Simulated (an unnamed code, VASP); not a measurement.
# Te2Mo (2H-MoTe2 monolayer) in two plane-wave programs

One calculation is typed for both programs; each brings its own data sets. How far apart do they land? Of the first pair: The structure shown is the start of the unnamed-code relaxation below; VASP solves that cell, so the two are compared at the walk's first step.

Main program and level: unnamed code; plane waves, with VASP 6.6.1 beside it; PBE with D4.

## Step 1: Starting point

The cell holds 3 atoms: 2 Te and 1 Mo. Cell: a = 3.550 Å, b = 3.550 Å, c = 31.348 Å, α = 90.0°, β = 90.0°, γ = 120.0°. Vacuum lies along c. The height across the vacuum is the one that the program set for its solve, not the one typed.

## Step 2: unnamed code: relaxation, PBE with D4

The unnamed code runs on its default PAW (the set named soft_2) files.

The two programs are compared at the cell with which this relaxation starts, whose forces are those of its first step.

File input.yaml:

```yaml
crystal:
  lattice:
    - [3.55, 0.0, 0.0]
    - [-1.775, 3.0743901834, 0.0]
    - [0.0, 0.0, 21.7741026306]
  atoms:
    - { symbol: Te, position: [0.3333333333, 0.6666666667, 0.4133350592] }
    - { symbol: Mo, position: [0.0, 0.0, 0.5] }
    - { symbol: Te, position: [0.3333333333, 0.6666666667, 0.5866649408] }
  periodic: [true, true, false]
kpoints:
  mp_grid: { grid: [12, 12, 1] }
hamiltonian:
  xc: pbe
  dispersion: d4
scf:
  occupations: { method: fermi_dirac, width: 0.05 }
  convergence: { dr2_threshold: 1.0e-09 }
relax:
  f_tol: 0.004
  max_steps: 90
  cell: {}
output:
  write_potential: true
  write_density: true
  volumetric_format: npy
```

Started as:

```console
> dft run input.yaml --threads 2 --pin off --max-ram 3072MiB --backend cpu --events-out ev --progress --plain --runs-dir out
```

Numbers of over 12 decimals in the logs are rounded to 6 here.

Output:

```text
Warning: crystal.periodic: the lattice vector that does not repeat stood 0.000° off the slab's normal, 21.774 Å along it as the deck builds it. The run solves the slab on a vector along the normal, 31.348 Å long, with every atom where it was (on the deck's vector they left 18.00 Å outside them, and the widest stretch free of ions among them is 1.89 Å). A fractional position that the run reports is one of the run's ce [...]
Warning: relax.cell: scf.convergence.dr2_threshold = 1e-9 eV is looser than the 1.5812284712e-10 eV advised for a relaxation that steers and ends on the stress (1e-10 eV for each atom of the cell: 3, times the square of relax.cell.stress_2d_tol = 0.05 N/m over 13.8 Å (the atoms' height at the walk's start and 5 Å past either face), 3.630e-2 GPa, over a crystal's default 0.05). What an SCF threshold leaves in a stress goes as its square root, and in the free energy as the threshold itself, and one threshold admits the most on a small cell: [figures from the program's tests cut] Set scf.convergence.dr2_threshold to 1.5812284712e-10 eV or tighter. [rest of the remark cut]
crystal.periodic: the lattice vector that does not repeat stood 0.000° off the slab's normal, 21.774 Å along it as the deck builds it. The run solves the slab on a vector along the normal, 31.348 Å long, with every atom where it was (on the deck's vector they left 18.00 Å outside them, and the widest stretch free of ions among them is 1.89 Å). A fractional position that the run reports is one of the run's cell, which [...]
Engine: dft, aarch64-unknown-linux-gnu
Pseudopotentials: kind: paw
Pseudopotential: Te, paw, valence charge 16, recommended cutoff 420 eV (normal), Te.paw
Pseudopotential: Mo, paw, valence charge 14, recommended cutoff 420 eV (normal), Mo.paw
Functional definition: PBE
  parameter kappa = 0.804
  parameter beta = 0.066725
  exchange = pbe_x(kappa = kappa, mu = beta*pi^2/3)
  correlation = pbe_c(beta = beta)
Crystal: 3 atoms, lattice volume = 342.137 Å³
Basis set: ecut = 420 eV, 6603 PW (Γ), exchange–correlation on 48×48×432 points (8 copies of the dense FFT grid, shifted against one another)
Bands: 28, of which v1, the nominal top of the filled ones, is band 23 counted from 1 (22 counted from 0)
Symmetry: 12 space group operations
Space group: P-6m2 (ITA 187), of the structure as read, at distance tolerance 7.0e-5 Å
k-points: 19 of 144 (time reversal used)
[...]
Crystal: 3 atoms, lattice volume = 333.057 Å³
iter 1 solved again at ethr=4.81e-6 eV; its pass at ethr=3.10e-3 eV (dr2=2.21e-3 eV) is discarded
SCF iter   1: F=—  HF=-18918.030795 eV  |F-HF|=—  |Δ(HF+E_count)|=         —  Δρ=5.76e-4  dr2=2.12e-3  ethr=4.81e-6  ⟨swp⟩=2.8  Hψ=3275  notcnv=0
preconditioner: auto → Resta (q_TF=auto, 1.962 Å⁻¹)  ε∞=2.4  [insulator: Δε(μ)=1.182 eV  Ē_g=7.289 eV  σ=0.050 eV  W_gap=1.00  n_scr=18 (ndim 8)  ℏωp=8.6 eV  f_vac=0.751  D(μ)=0.00/eV (n_scr^D=0)  ε∞_Penn≈2.4  vacuum switching on, ρ_ref=3.9e-3 e/Å³]
SCF iter   2: F=—  HF=-18918.030992 eV  |F-HF|=—  |Δ(HF+E_count)|=   1.97e-4  Δρ=6.31e-4  dr2=4.39e-3  ethr=4.60e-6  ⟨swp⟩=3.1  Hψ=803  notcnv=0
SCF iter   3: F=—  HF=-18918.030526 eV  |F-HF|=—  |Δ(HF+E_count)|=   4.66e-4  Δρ=1.84e-4  dr2=7.86e-5  ethr=4.60e-6  ⟨swp⟩=2.8  Hψ=743  notcnv=0
SCF iter   4: F=—  HF=-18918.030543 eV  |F-HF|=—  |Δ(HF+E_count)|=   1.63e-5  Δρ=4.72e-5  dr2=1.19e-5  ethr=1.71e-7  ⟨swp⟩=4.1  Hψ=1158  notcnv=0
SCF iter   5: F=—  HF=-18918.030544 eV  |F-HF|=—  |Δ(HF+E_count)|=   1.07e-6  Δρ=1.25e-5  dr2=1.27e-6  ethr=2.59e-8  ⟨swp⟩=3.4  Hψ=997  notcnv=0
SCF iter   6: F=—  HF=-18918.030637 eV  |F-HF|=—  |Δ(HF+E_count)|=   9.32e-5  Δρ=1.89e-6  dr2=1.64e-8  ethr=2.77e-9  ⟨swp⟩=3.0  Hψ=771  notcnv=0
SCF iter   7: F=—  HF=-18918.030637 eV  |F-HF|=—  |Δ(HF+E_count)|=   1.21e-8  Δρ=4.66e-7  dr2=1.58e-9  ethr=3.56e-11  ⟨swp⟩=3.8  Hψ=1206  notcnv=0
SCF iter   8: F=-18918.030637 eV  HF=-18918.030637 eV  |F-HF|=4.47e-10  |Δ(HF+E_count)|=   3.54e-9  Δρ=2.14e-7  dr2=3.66e-10  ethr=2.17e-12  ⟨swp⟩=12.1  Hψ=3832  notcnv=0
SCF 4 converged in 8 iterations: F = -18918.030637 eV  dr2 = 3.66e-10
relax step   4: F+E_penalty+E_count = -18918.03063678 eV  Δ(F+E_penalty+E_count) = -2.644e-3 eV  max|allowed force component| = 2.657e-2 eV/Å  Δτ_max = 0.0151 Å  P = +0.067 N/m  Ω = 333.057 Å³  energy of the carried Pulay correction = +3.723e-4 eV  fix = [c, alpha, beta]  reactions: c +0.000 N/m  (8 SCF iters, accepted)
[...]
relax step   5: F+E_penalty+E_count = -18918.03068602 eV  Δ(F+E_penalty+E_count) = -4.925e-5 eV  max|allowed force component| = 1.149e-3 eV/Å  Δτ_max = 0.0019 Å  P = +0.000 N/m  Ω = 333.125 Å³  energy of the carried Pulay correction = +3.695e-4 eV  fix = [c, alpha, beta]  reactions: c +0.000 N/m  (6 SCF iters, accepted)
[...]
relax step   6: F+E_penalty+E_count = -18918.03029085 eV  Δ(F+E_penalty+E_count) = +3.952e-4 eV  max|allowed force component| = 1.074e-3 eV/Å  Δτ_max = 0.0000 Å  P = +0.002 N/m  Ω = 333.125 Å³  fix = [c, alpha, beta]  reactions: c +0.000 N/m  stress off target by 1.58e-3 N/m on what of the cell is left free  SCF on the basis re-selected at this cell (its energy is not comparable with the rows above)  (5 SCF iters)
basis re-selected at this cell: Δ(F+E_penalty+E_count) = +3.952e-4 eV, ΔP = +0.001 N/m vs the last step (what re-selecting the basis moved, of the pressure what is left beyond the Pulay correction that the steps carried, after the strain that the cell walked since its last selection, with what the two solves' SCF thresholds leave and, on support functions, any second-order correction that the steps lacked; it is no m [...]
SCF converged after 5 iterations
Free energy (F): -18918.030291 eV
Harris-Foulkes:  -18918.030291 eV  (|F-HF|=7.28e-12)
Internal energy: -18918.030290 eV  (E = F + TS)
E sigma→0 (E₀):  -18918.030291 eV
Entropy (-TS):   -0.000001 eV (-0.000 meV/atom)
Fermi energy:    -4.249635 eV
--- Per-component energies (eV) ---
  E_band       = -1360.002390
  E_kinetic    = 804.413140
  E_local      = -111251.042737  (includes V_loc(G=0)·N_el)
  E_nonlocal   = -476.326054
  E_hartree    = 55453.190578
  E_xc         = -432.692007
  E_vxc        = -438.158419  (∫ρ·V_xc dr)
  E_paw        = -12527.007532  (= ΣΔE_a)
  E_vpaw       = -905.270419  (= ΣTr[D̂ρ^β])
  E_aug_tail   = -0.000316  (compensation charges beyond the density's cutoff)
  E_ewald      = 49512.753055
  E_disp       = -1.318416  (pairwise vdW)
  E_smearing   = -0.000001  (= −TS)
  E_closure    = 0.000000  (closes the sum)
  Σ components = -18918.030291   (vs F -18918.030291, Δ=0.00e0)
--- Forces (eV/Å), atoms counted from 1 ---
  atom   1  Te     0.00000000    -0.00000000     0.00107426
  atom   2  Mo     0.00000000     0.00000000     0.00000000
  atom   3  Te     0.00000000    -0.00000000    -0.00107426
  max |Σ_I F_I| component: 2.30e-17 eV/Å
--- 2D stress c σ (N/m, compression-positive) ---
        0.001575       0.000000      -0.000000
       -0.000000       0.001575      -0.000000
       -0.000000      -0.000000       0.000000
  P = ½ c Tr σ = 0.0016 N/m
--- Band table (eV; the first three rows and the last of 19) ---
  k-point 0: bands = [... 19 lower, -6.4317, -5.6518, -5.6518, -5.4068, -1.6252, -1.6252, -1.3487, -1.3487, ... 1 higher]
  k-point 1: bands = [... 19 lower, -6.3495, -5.7821, -5.5919, -5.4071, -2.0402, -1.9382, -1.5654, -1.5471, ... 1 higher]
  k-point 2: bands = [... 19 lower, -6.1167, -6.1025, -5.6732, -5.4655, -2.8391, -2.5825, -2.0616, -1.3795, ... 1 higher]
  k-point 18: bands = [... 19 lower, -7.8652, -7.7605, -6.6294, -4.8291, -3.6396, -3.0087, -2.2191, -0.6575, ... 1 higher]
  the weakly bound empty levels are not read free of the cell's end (no_gap_told)
--- Relaxed structure (5 steps of the walk, 4 accepted, 1 SCFs on fresh bases) ---
  F+E_penalty+E_count = -18918.03029085 eV   max|allowed force component| = 1.074e-3 eV/Å   (the final SCF, on the basis selected at the relaxed cell)
  cell:  # Å, volume = 333.1245 Å³
    - [3.502932, -2.6128202369794172e-18, 0]
    - [-1.751466, 3.033628, 0]
    - [0, 0, 31.348205]
  atoms:
    - { symbol: Te, position: [0.333333, 0.666667, 0.289401] }
    - { symbol: Mo, position: [-4.111937126565903e-18, 3.700743414878658e-17, 0.347294] }
    - { symbol: Te, position: [0.333333, 0.666667, 0.405188] }
```

Run time: 96 s. Hardware: 2 threads of Arm Neoverse N1, shared host.

The column dr2 measures how far the density is from self-consistency, as an energy; F and HF (Harris–Foulkes) agree once it is small.

## Step 3: VASP: single point, PBE with D4, start cell, pair 1

The same cell, functional, mesh and smearing now go to VASP, with its own data sets.

Lines of VASP's logs that name or quote its potential files are left out.

File INCAR:

```
SYSTEM = Te2Mo
PREC = Accurate
ENCUT = 400
EDIFF = 1E-06
NELM = 120
ISMEAR = -1
SIGMA = 0.05
LREAL = .FALSE.
ALGO = Normal
GGA = PE
IVDW = 13
NBANDS = 19
LASPH = .TRUE.
LORBIT = 11
LWAVE = .FALSE.
LCHARG = .FALSE.
ISIF = 2
LDIPOL = .TRUE.
IDIPOL = 3
DIPOL = 0.5 0.5 0.347
LVHAR = .TRUE.
GGA_COMPAT = .FALSE.
EFERMI = MIDGAP
NELMDL = -8
```

File POSCAR:

```
Te2Mo
1.0
    3.5500000000      0.0000000000      0.0000000000
   -1.7750000000      3.0743900000      0.0000000000
    0.0000000000      0.0000000000     31.3482050000
Te Mo
2 1
Direct
    0.3333333333      0.6666666667      0.2870977621
    0.3333333333      0.6666666667      0.4074907160
    0.0000000000      0.0000000000      0.3472942390
```

File KPOINTS:

```
Automatic mesh
0
Gamma
12 12 1
0 0 0
```

PAW data sets: Te and Mo_sv (PBE family, release 64).

Started as:

```console
> mpirun -np 1 vasp_std
```

Output:

```text
[banner, memory and clock lines left out]
running    1 mpi-ranks, on    1 nodes
 distrk:  each k-point on    1 cores,    1 groups
 distr:  one band on    1 cores,    1 groups

 POSCAR found type information on POSCAR TeMo
 POSCAR found :  2 types and       3 ions
 LDA part: xc-table for (Slater+PW92), standard interpolation
 POSCAR, INCAR and KPOINTS ok, starting setup
 FFT: planning ... GRIDC
 FFT: planning ... GRID_SOFT
 FFT: planning ... GRID
 WAVECAR not read
 entering main loop
       N       E                     dE             d eps       ncg     rms          rms(c)
DAV:   1     0.115631627176E+03    0.11563E+03   -0.10922E+04  1026   0.803E+02
DAV:   2    -0.864734148293E+01   -0.12428E+03   -0.12215E+03  1006   0.174E+02
DAV:   3    -0.184854472187E+02   -0.98381E+01   -0.97578E+01  1022   0.435E+01
DAV:   4    -0.186968422109E+02   -0.21139E+00   -0.21089E+00  1043   0.666E+00
DAV:   5    -0.186992247477E+02   -0.23825E-02   -0.23823E-02   938   0.779E-01
DAV:   6    -0.186992920342E+02   -0.67286E-04   -0.67286E-04  1051   0.106E-01
DAV:   7    -0.186992928010E+02   -0.76686E-06   -0.76673E-06   956   0.112E-02
DAV:   8    -0.186992928176E+02   -0.16621E-07   -0.16405E-07   809   0.149E-03    0.134E+01
DAV:   9    -0.183440601794E+02    0.35523E+00   -0.63402E+00   748   0.134E+01    0.607E+00
DAV:  10    -0.183362556971E+02    0.78045E-02   -0.72411E+00   761   0.123E+01    0.475E+00
DAV:  11    -0.179549025152E+02    0.38135E+00   -0.18264E+00   743   0.661E+00    0.133E+00
DAV:  12    -0.179593486494E+02   -0.44461E-02   -0.14581E-01   877   0.201E+00    0.877E-01
DAV:  13    -0.179504702899E+02    0.88784E-02   -0.40683E-02   810   0.110E+00    0.245E-01
DAV:  14    -0.179501014363E+02    0.36885E-03   -0.14839E-03   955   0.227E-01    0.902E-02
[...]
DAV:  18    -0.179502065586E+02   -0.18894E-03   -0.56927E-05   885   0.300E-02    0.909E-03
DAV:  19    -0.179502958493E+02   -0.89291E-04   -0.13906E-05   916   0.175E-02    0.521E-03
DAV:  20    -0.179503782334E+02   -0.82384E-04   -0.37348E-06   712   0.655E-03    0.367E-03
DAV:  21    -0.179504161417E+02   -0.37908E-04   -0.77169E-07   754   0.255E-03    0.997E-04
DAV:  22    -0.179504296632E+02   -0.13521E-04   -0.33539E-07   684   0.149E-03    0.860E-04
DAV:  23    -0.179504372222E+02   -0.75591E-05   -0.15862E-07   652   0.108E-03    0.302E-04
DAV:  24    -0.179504402141E+02   -0.29918E-05   -0.59630E-08   567   0.662E-04    0.302E-04
DAV:  25    -0.179504408345E+02   -0.62046E-06   -0.57213E-09   497   0.359E-04
   1 F= -.19210662E+02 E0= -.19210661E+02  d E =-.274536E-05
```

[end of part 1 of 2]

[Lines on the potential files, build, host, timing and source positions are cut from VASP's logs without a mark.]

[Logs are printed without paths, hosts, clocks, repeated set-up lines and the standing remarks that a program may print on its own settings, such as how far it seeks lower states.]

[Hosts, paths, dates, database ids (printed as entryN), source tags and the programs' standing remarks are cut or masked in the printed files.]

[VASP runs that did not converge can be left out without a line of their own.]
